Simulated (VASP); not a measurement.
# CeN (Fm-3m) in VASP: further runs

One crystal, CeN, is run at these levels: PBE+U; tasks: single point.

Program: VASP 6.6.1. These are calculated values, not measurements. Logs are shortened: lines on timing, memory, paths and dates and some standing lists are left out, and cuts for length are marked.

## 1. The crystal as given

It takes space group Fm-3m (No. 225, cubic). The conventional cell has a = 5.011 Å, b = 5.011 Å, c = 5.011 Å, α = 90.00°, β = 90.00°, γ = 90.00°. Ce (site symmetry m-3m) is surrounded by 6 N at 2.51 Å. Around N (site symmetry m-3m) lie 6 Ce at 2.51 Å.

The cell was built by a generator and isn't the measured one.

## 2. Single point, PBE+U, non-collinear spin, typed start, spin-orbit coupling

INCAR reads:

```
SYSTEM = CeN
  ALGO = Normal
  EDIFF = 1E-6
  ENCUT = 520
  GGA = PE
  GGA_COMPAT = .FALSE.
  ISIF = 2
  ISMEAR = 0
  LASPH = .TRUE.
  LCHARG = .FALSE.
  LDAU = .TRUE.
  LDAUJ = 0 0
  LDAUL = 3 -1
  LDAUPRINT = 1
  LDAUTYPE = 2
  LDAUU = 3 0
  LMAXMIX = 6
  LORBIT = 11
  LORBMOM = .TRUE.
  LREAL = .FALSE.
  LSORBIT = .TRUE.
  LWAVE = .FALSE.
  MAGMOM = 0.577 0.577 0.577 0 0 0
  NBANDS = 29
  NELM = 150
  PREC = Accurate
  SIGMA = 0.05
```

KPOINTS reads:

```
k-points
0
G
  7 7 7
  0 0 0
```

POSCAR reads:

```
CeN
1.0
    0.0000000000      2.5055025500      2.5055025500
    2.5055025500      0.0000000000      2.5055025500
    2.5055025500      2.5055025500      0.0000000000
Ce N
1 1
Direct
    0.5000000000      0.5000000000      0.5000000000
    0.0000000000      0.0000000000      0.0000000000
```

Potentials or basis: VASP PAW PBE potentials, release 64 (Ce, N).

The run is started by

```bash
$ cat potpaw_PBE.64/Ce/POTCAR potpaw_PBE.64/N/POTCAR > POTCAR
$ mpirun -np 1 vasp_ncl > vasp.out
```

OUTCAR:

```text
SYSTEM = CeN
   EDIFF = 1E-6
   ENCUT = 520
   GGA = PE
   ISIF = 2
   ISMEAR = 0
   LASPH = .TRUE.
   LORBIT = 11
   LREAL = .FALSE.
   LSORBIT = .TRUE.
   NELM = 150
   PREC = Accurate

 ion  position               nearest neighbor table
   1  0.500  0.500  0.500-
   2  0.000  0.000  0.000-

  LATTYP: Found a face centered cubic cell.
 ALAT       =     5.0110051000

  Lattice vectors:

 A1 = (   0.0000000000,   2.5055025500,   2.5055025500)
 A2 = (   2.5055025500,   0.0000000000,   2.5055025500)
 A3 = (   2.5055025500,   2.5055025500,   0.0000000000)

Analysis of symmetry for initial positions (statically):
=====================================================================
 Subroutine PRICEL returns:
 Original cell was already a primitive cell.

 Routine SETGRP: Setting up the symmetry group for a
 face centered cubic supercell.

 Subroutine GETGRP returns: Found 48 space group operations
 (whereof 48 operations were pure point group operations)
 out of a pool of 48 trial point group operations.

The static configuration has the point symmetry O_h .

Analysis of symmetry for dynamics (positions and initial velocities):
=====================================================================
 Subroutine PRICEL returns:
 Original cell was already a primitive cell.

 Routine SETGRP: Setting up the symmetry group for a
 face centered cubic supercell.

 Subroutine GETGRP returns: Found 48 space group operations
 (whereof 48 operations were pure point group operations)
 out of a pool of 48 trial point group operations.

The dynamic configuration has the point symmetry O_h .

Analysis of structural, dynamic, and magnetic symmetry:
=====================================================================
 Subroutine PRICEL returns:
 Original cell was already a primitive cell.

 Routine SETGRP: Setting up the symmetry group for a
 face centered cubic supercell.

 Subroutine GETGRP returns: Found  6 space group operations
 (whereof  6 operations were pure point group operations)
 out of a pool of 48 trial point group operations.

The overall configuration has the point symmetry S_6 .

 Subroutine INISYM returns: Found  6 space group operations
 (whereof  6 operations are pure point group operations),
 and found     1 'primitive' translations

----------------------------------------------------------------------------------------

                                     Primitive cell

  volume of cell :      31.4568

  direct lattice vectors                    reciprocal lattice vectors
     0.000000000  2.505502550  2.505502550    -0.199560763  0.199560763  0.199560763
     2.505502550  0.000000000  2.505502550     0.199560763 -0.199560763  0.199560763
     2.505502550  2.505502550  0.000000000     0.199560763  0.199560763 -0.199560763

  length of vectors
     3.543315687  3.543315687  3.543315687     0.345649380  0.345649380  0.345649380

  position of ions in fractional coordinates (direct lattice)
     0.500000000  0.500000000  0.500000000
     0.000000000  0.000000000  0.000000000

  ion indices of the primitive-cell ions
   primitive index   ion index
                 1           1
                 2           2

----------------------------------------------------------------------------------------

 KPOINTS: k-points

Automatic generation of k-mesh.
 Grid dimensions read from file:
 generate k-points for:    7    7    7

 Generating k-lattice:

[... 164 lines left out ...]

 number of electron      16.9999999 magnetization       0.0001092      0.0001092      0.0001092

 Free energy of the ion-electron system (eV)
  ---------------------------------------------------
  ext. energy  EPLUGINS =         0.00000000
  ---------------------------------------------------
  free energy    TOTEN  =       -16.39404204 eV

  energy without entropy =      -16.38940766  energy(sigma->0) =      -16.39172485

 E-fermi :   9.2870     XC(G=0): -11.7920

 val. band max:        9.2628396010   @ k =   0.0000   0.0000   0.0000
 cond. band min:       9.2900304369   @ k =  -0.4286   0.2857  -0.4286
 fundamental gap:      0.0271908359
 Fermi energy:         9.2870271532

 k-point     1 :       0.0000    0.0000    0.0000
  band No.  band energies     occupation
      1     -25.8440      1.00000
      2     -25.8437      1.00000
      3      -9.4642      1.00000
      4      -9.4641      1.00000
      5      -6.6693      1.00000
      6      -6.6692      1.00000
[... 757 lines left out ...]
     28      10.3783      0.00000
     29      10.4984      0.00000

 [... further k-points ...]
[... 5 lines left out ...]
  --------------------------------------------------------------------------------------
  -------------------------------------------------------------------------------------
  Total        0.8917891      0.8917891      0.8917891     -0.0000410     -0.0000410     -0.0000410
  in kB       45.4211589     45.4211589     45.4211589     -0.0020864     -0.0020864     -0.0020864
  external PRESSURE =      45.4211589 kB  Pullay stress =       0.0000000 kB

 VOLUME and BASIS-vectors are now :
 -----------------------------------------------------------------------------
  energy-cutoff  :      520.00
  volume of cell :       31.46
      direct lattice vectors                 reciprocal lattice vectors
     0.000000000  2.505502550  2.505502550    -0.199560763  0.199560763  0.199560763
     2.505502550  0.000000000  2.505502550     0.199560763 -0.199560763  0.199560763
     2.505502550  2.505502550  0.000000000     0.199560763  0.199560763 -0.199560763

 POSITION                                       TOTAL-FORCE (eV/Angst)
 -----------------------------------------------------------------------------------
      2.50550      2.50550      2.50550        -0.000000      0.000000     -0.000000
      0.00000      0.00000      0.00000         0.000000     -0.000000      0.000000
 -----------------------------------------------------------------------------------
    total drift:                                0.000000      0.000000      0.000000

  FREE ENERGIE OF THE ION-ELECTRON SYSTEM (eV)
  ---------------------------------------------------
  free  energy   TOTEN  =       -16.3940420402 eV

  energy  without entropy=      -16.3894076615  energy(sigma->0) =      -16.39172485

 orbital moment (x)

 # of ion     p       d       f       tot
 ------------------------------------------------
  1         0.000  -0.000  -0.000  -0.000
  2        -0.000   0.000   0.000  -0.000
 ------------------------------------------------
           -0.000  -0.000  -0.000  -0.000

 orbital moment (y)

 # of ion     p       d       f       tot
 ------------------------------------------------
  1         0.000  -0.000  -0.000  -0.000
  2        -0.000   0.000   0.000  -0.000
 ------------------------------------------------
           -0.000  -0.000  -0.000  -0.000

 orbital moment (z)

 # of ion     p       d       f       tot
 ------------------------------------------------
  1         0.000  -0.000  -0.000  -0.000
  2        -0.000   0.000   0.000  -0.000
 ------------------------------------------------
           -0.000  -0.000  -0.000  -0.000

 Spin-Orbit-Coupling matrix elements

 Ion:    1  E_soc:     -0.6956107
 l=   1
     0.0000000    -0.1093804    -0.1093804
    -0.1093804     0.0000000    -0.1093804
    -0.1093804    -0.1093804     0.0000000
 l=   2
     0.0000000    -0.0002590     0.0000000    -0.0002590    -0.0011690
    -0.0002590     0.0000000    -0.0008767    -0.0002590    -0.0002922
     0.0000000    -0.0008767     0.0000000    -0.0008767     0.0000000
    -0.0002590    -0.0002590    -0.0008767     0.0000000    -0.0002922
    -0.0011690    -0.0002922     0.0000000    -0.0002922     0.0000000
 l=   3
     0.0000000    -0.0012102     0.0000000     0.0000000     0.0000000    -0.0001101    -0.0019302
    -0.0012102     0.0000000    -0.0020168     0.0000000    -0.0020169    -0.0032270    -0.0012101
     0.0000000    -0.0020168     0.0000000    -0.0012310     0.0000304    -0.0005587     0.0000000
     0.0000000     0.0000000    -0.0012310     0.0000000    -0.0012309     0.0000000     0.0000000
     0.0000000    -0.0020169     0.0000304    -0.0012309     0.0000000    -0.0005587     0.0000000
    -0.0001101    -0.0032270    -0.0005587     0.0000000    -0.0005587     0.0000000    -0.0001101
    -0.0019302    -0.0012101     0.0000000     0.0000000     0.0000000    -0.0001101     0.0000000

 Ion:    2  E_soc:     -0.0004378
 l=   1
     0.0000000    -0.0000730    -0.0000730
    -0.0000730     0.0000000    -0.0000730
    -0.0000730    -0.0000730     0.0000000
 l=   2
     0.0000000     0.0000000     0.0000000     0.0000000     0.0000000
     0.0000000     0.0000000     0.0000000     0.0000000     0.0000000
     0.0000000     0.0000000     0.0000000     0.0000000     0.0000000
     0.0000000     0.0000000     0.0000000     0.0000000     0.0000000
     0.0000000     0.0000000     0.0000000     0.0000000     0.0000000
 l=   3
     0.0000000     0.0000000     0.0000000     0.0000000     0.0000000     0.0000000     0.0000000
     0.0000000     0.0000000     0.0000000     0.0000000     0.0000000     0.0000000     0.0000000
     0.0000000     0.0000000     0.0000000     0.0000000     0.0000000     0.0000000     0.0000000
     0.0000000     0.0000000     0.0000000     0.0000000     0.0000000     0.0000000     0.0000000
     0.0000000     0.0000000     0.0000000     0.0000000     0.0000000     0.0000000     0.0000000
     0.0000000     0.0000000     0.0000000     0.0000000     0.0000000     0.0000000     0.0000000
     0.0000000     0.0000000     0.0000000     0.0000000     0.0000000     0.0000000     0.0000000

 total charge

# of ion       s       p       d       f       tot
--------------------------------------------------
    1        2.026   5.768   1.082   0.793   9.668
    2        1.268   2.377   0.000   0.000   3.645
--------------------------------------------------
tot          3.294   8.145   1.082   0.793  13.313

 magnetization (x)

# of ion       s       p       d       f       tot
--------------------------------------------------
    1       -0.000   0.000   0.000   0.000   0.000
    2       -0.000  -0.000   0.000   0.000  -0.000
--------------------------------------------------
tot         -0.000  -0.000   0.000   0.000   0.000

 magnetization (y)

# of ion       s       p       d       f       tot
--------------------------------------------------
    1       -0.000   0.000   0.000   0.000   0.000
    2       -0.000  -0.000   0.000   0.000  -0.000
--------------------------------------------------
tot         -0.000  -0.000   0.000   0.000   0.000

 magnetization (z)

# of ion       s       p       d       f       tot
--------------------------------------------------
    1       -0.000   0.000   0.000   0.000   0.000
    2       -0.000  -0.000   0.000   0.000  -0.000
--------------------------------------------------
tot         -0.000  -0.000   0.000   0.000   0.000
```

Wall time 5.9 min (1 thread of Intel Xeon Platinum 8488C (Sapphire Rapids), shared host); peak memory 0.31 GiB.

What came out:

```
Free energy                                           : -16.3940 eV
Pressure                                              : 4.5 GPa
Net moment                                            : 0.00 μB per cell
Valence electrons inside the program's atomic spheres : Ce 9.67; N 3.65
```

Moments on the atoms (μB; x, y, z):
```
Ce  0.00 0.00 0.00
N   0.00 0.00 0.00
```

Caveat: the magnetic or orbital state may not be the lowest. The state reached can hang on the start; a lower one may exist.

## 3. Single point, PBE+U, non-collinear spin, twin_end start, spin-orbit coupling

INCAR reads:

```
ALGO = Normal
EDIFF = 1E-6
ENCUT = 520
GGA = PE
GGA_COMPAT = F
ISIF = 2
ISMEAR = 0
LASPH = T
LCHARG = T
LDAU = T
LDAUJ = 0 0
LDAUL = 3 -1
LDAUPRINT = 1
LDAUTYPE = 2
LDAUU = 3 0
LMAXMIX = 6
LORBIT = 11
LORBMOM = T
LREAL = F
LSORBIT = T
LVHAR = T
LWAVE = F
MAGMOM = 0.31 0.31 0.3 0.01 0.01 0.01
NBANDS = 29
NELM = 150
PREC = Accurate
SIGMA = 0.05
```

KPOINTS reads:

```
k-points
0
Gamma
  7 7 7
```

POSCAR is that of step 2.

Potentials or basis: VASP PAW PBE potentials, release 64 (Ce, N).

The run is started by

```bash
$ cat potpaw_PBE.64/Ce/POTCAR potpaw_PBE.64/N/POTCAR > POTCAR
$ mpirun -np 1 vasp_ncl > vasp.out
```

It took 18 min on 1 thread of Intel Xeon Platinum 8488C (Sapphire Rapids), shared host; peak memory 0.45 GiB.

The run converged. Its results:

```
Free energy                                           : -16.3940 eV
Pressure                                              : 4.6 GPa
Net moment                                            : 0.00 μB per cell
Valence electrons inside the program's atomic spheres : Ce 9.67; N 3.65
```

Moments on the atoms (μB; x, y, z):
```
Ce  0.00 0.00 0.00
N   0.00 0.00 0.00
```

Caveat: the magnetic or orbital state may not be the lowest. The state reached can hang on the start; a lower one may exist.
